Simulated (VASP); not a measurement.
All values below come from LDA (Ceperley-Alder, Perdew-Zunger), VASP's LDA PAW potentials (set 64) (plane waves; VASP).

Input for VASP

### KPOINTS
```
kpoints
0
Gamma
 8 8 8
0 0 0
```

### INCAR
```
ALGO=Normal
EDIFF=1E-6
EDIFFG=-0.02
ENCUT=500
IBRION=2
ISIF=3
ISMEAR=0
LASPH=.TRUE.
LCHARG=.FALSE.
LMAXMIX=4
LREAL=.FALSE.
LWAVE=.FALSE.
NELM=100
NSW=40
PREC=Accurate
PSTRESS=300
SIGMA=0.05
SYSTEM=CuI
```

**POSCAR**
```
CuI
1.0
  0.0000000000   2.7360697428   2.7360697428
  2.7360697428   0.0000000000   2.7360697428
  2.7360697428   2.7360697428   0.0000000000
Cu I
1 1
Cart
  0.0000000000   0.0000000000   0.0000000000
  1.3680348714   1.3680348714   1.3680348714
```

POTCAR, in this order: Cu I (LDA.64 set). Program: vasp_std.

The run wrote:

File OSZICAR:
```
       N       E                     dE             d eps       ncg     rms          rms(c)
DAV:   1     0.106724365081E+03    0.10672E+03   -0.82633E+03   754   0.160E+03
DAV:   2     0.703346155684E+00   -0.10602E+03   -0.99781E+02   764   0.281E+02
DAV:   3    -0.681530701357E+01   -0.75187E+01   -0.74164E+01  1032   0.855E+01
DAV:   4    -0.703888853778E+01   -0.22358E+00   -0.22348E+00   916   0.129E+01
DAV:   5    -0.704461442669E+01   -0.57259E-02   -0.57258E-02  1090   0.209E+00    0.856E+00
DAV:   6    -0.685562488439E+01    0.18899E+00   -0.70225E+00   784   0.911E+01    0.546E+00
DAV:   7    -0.653158389089E+01    0.32404E+00   -0.16452E+00   884   0.534E+01    0.295E+00
DAV:   8    -0.652241752775E+01    0.91664E-02   -0.90443E-02  1148   0.539E+00    0.650E-01
DAV:   9    -0.651488341484E+01    0.75341E-02   -0.29202E-02   900   0.641E+00    0.230E-01
DAV:  10    -0.651503027794E+01   -0.14686E-03   -0.14420E-03   829   0.369E-01    0.152E-01
DAV:  11    -0.651494896735E+01    0.81311E-04   -0.79944E-04  1023   0.110E+00    0.398E-02
DAV:  12    -0.651493829639E+01    0.10671E-04   -0.10393E-04  1099   0.267E-01    0.318E-02
DAV:  13    -0.651493846578E+01   -0.16939E-06   -0.29759E-06   722   0.146E-02
   1 F= 0.11555348E+01 E0= 0.11555348E+01  d E =0.115553E+01
       N       E                     dE             d eps       ncg     rms          rms(c)
DAV:   1    -0.165356579424E+02   -0.10021E+02   -0.13577E+02   844   0.320E+02    0.337E+01
DAV:   2    -0.171362429011E+02   -0.60058E+00   -0.21010E+02   759   0.501E+02    0.172E+01
DAV:   3    -0.550631709812E+01    0.11630E+02   -0.40524E+01   894   0.220E+02    0.560E+00
DAV:   4    -0.508985253290E+01    0.41646E+00   -0.96499E+00  1003   0.116E+02    0.536E+00
DAV:   5    -0.508301677092E+01    0.68358E-02   -0.49680E+00   878   0.812E+01    0.430E+00
DAV:   6    -0.497005740998E+01    0.11296E+00   -0.28646E-01  1125   0.181E+01    0.326E+00
DAV:   7    -0.490933158346E+01    0.60726E-01   -0.13336E-01   930   0.149E+01    0.159E+00
DAV:   8    -0.490161340940E+01    0.77182E-02   -0.11078E-01   914   0.122E+01    0.399E-01
DAV:   9    -0.490012181353E+01    0.14916E-02   -0.11817E-02  1161   0.249E+00    0.318E-01
DAV:  10    -0.489961325849E+01    0.50856E-03   -0.60855E-04  1187   0.835E-01    0.215E-01
DAV:  11    -0.489912485184E+01    0.48841E-03   -0.13678E-03  1143   0.128E+00    0.222E-01
DAV:  12    -0.489912967766E+01   -0.48258E-05   -0.29038E-04  1203   0.377E-01    0.191E-01
DAV:  13    -0.489912277217E+01    0.69055E-05   -0.80387E-06  1098   0.476E-02    0.120E-01
DAV:  14    -0.489911779295E+01    0.49792E-05   -0.83112E-06   950   0.338E-02    0.172E-02
DAV:  15    -0.489911510482E+01    0.26881E-05   -0.36839E-06   729   0.872E-02    0.150E-02
DAV:  16    -0.489911459377E+01    0.51105E-06   -0.19990E-06   610   0.379E-02
   2 F= 0.14632640E+01 E0= 0.14632640E+01  d E =0.307729E+00
       N       E                     dE             d eps       ncg     rms          rms(c)
DAV:   1    -0.990797922679E+01   -0.50089E+01   -0.74556E+01   774   0.275E+02    0.139E+01
DAV:   2    -0.683226107416E+01    0.30757E+01   -0.20644E+01   919   0.195E+02    0.311E+00
DAV:   3    -0.634122670273E+01    0.49103E+00   -0.29861E+00   829   0.640E+01    0.322E+00
DAV:   4    -0.617107968853E+01    0.17015E+00   -0.69213E-01  1043   0.227E+01    0.104E+00
DAV:   5    -0.616551467882E+01    0.55650E-02   -0.26388E-02  1158   0.376E+00    0.709E-01
DAV:   6    -0.616208776173E+01    0.34269E-02   -0.85884E-04  1164   0.960E-01    0.456E-01
DAV:   7    -0.616095429430E+01    0.11335E-02   -0.22424E-03   904   0.648E-01    0.650E-02
DAV:   8    -0.616095877977E+01   -0.44855E-05   -0.83277E-05  1134   0.119E-01    0.153E-02
DAV:   9    -0.616095646166E+01    0.23181E-05   -0.14533E-05   919   0.140E-01    0.105E-02
DAV:  10    -0.616095661313E+01   -0.15147E-06   -0.10009E-06   427   0.400E-02
   3 F= 0.10755882E+01 E0= 0.10755882E+01  d E =-.799465E-01
       N       E                     dE             d eps       ncg     rms          rms(c)
DAV:   1    -0.614346420502E+01    0.17492E-01   -0.31354E-02   799   0.522E+00    0.351E-01
DAV:   2    -0.614232054340E+01    0.11437E-02   -0.18361E-02   829   0.535E+00    0.152E-01
DAV:   3    -0.614156723387E+01    0.75331E-03   -0.37553E-03   819   0.254E+00    0.613E-02
DAV:   4    -0.614149430371E+01    0.72930E-04   -0.21133E-04   887   0.161E-01    0.194E-02
DAV:   5    -0.614149054393E+01    0.37598E-05   -0.10094E-05  1113   0.107E-01    0.134E-02
DAV:   6    -0.614148891588E+01    0.16280E-05   -0.14591E-06   457   0.209E-02    0.280E-03
DAV:   7    -0.614148888465E+01    0.31229E-07   -0.92907E-07   414   0.209E-02
   4 F= 0.10754317E+01 E0= 0.10754317E+01  d E =-.801031E-01
```

### OUTCAR
```
------------------------ aborting loop because EDIFF is reached ----------------------------------------
  FORCE on cell =-STRESS in cart. coord.  units (eV):
  Direction    XX          YY          ZZ          XY          YZ          ZX
  --------------------------------------------------------------------------------------
  Total        7.2207971      7.2207971      7.2207971     -0.0000000     -0.0000000      0.0000000
  in kB      300.1611432    300.1611432    300.1611432     -0.0000000     -0.0000000      0.0000000
  external PRESSURE =       0.1611432 kB  Pullay stress =     300.0000000 kB
  volume of cell :       38.54
      direct lattice vectors                 reciprocal lattice vectors
    -0.000000000  2.681042836  2.681042836    -0.186494596  0.186494596  0.186494596
     2.681042836 -0.000000000  2.681042836     0.186494596 -0.186494596  0.186494596
     2.681042836  2.681042836 -0.000000000     0.186494596  0.186494596 -0.186494596
  FREE ENERGIE OF THE ION-ELECTRON SYSTEM (eV)
  ---------------------------------------------------
  free  energy   TOTEN  =        -6.1414888847 eV

  energy  without entropy=       -6.1414888847  energy(sigma->0) =       -6.14148888
  enthalpy is  TOTEN    =         1.0754317038 eV   P V=        7.2169205885

 reached required accuracy - stopping structural energy minimisation
```
(Selected blocks of OUTCAR.)

### CONTCAR
```
CuI
   1.00000000000000
    -0.0000000000000000    2.6810428356094809    2.6810428356094809
     2.6810428356094809   -0.0000000000000000    2.6810428356094809
     2.6810428356094809    2.6810428356094809   -0.0000000000000000
  Cu              I
     1     1
Direct
     1.0000000000000000    1.0000000000000000    1.0000000000000000
     0.2500000000000000    0.2500000000000000    0.2500000000000000
```

Energy and stress use the plane-wave basis of the starting cell.

The compound is CuI in the zinc blende structure. This run relaxes it under an external pressure of 30 GPa. Real CuI changes to other structures well below this pressure, so the compressed zinc blende cell is hypothetical. Symmetry was kept, so distortions that lower it aren't found.
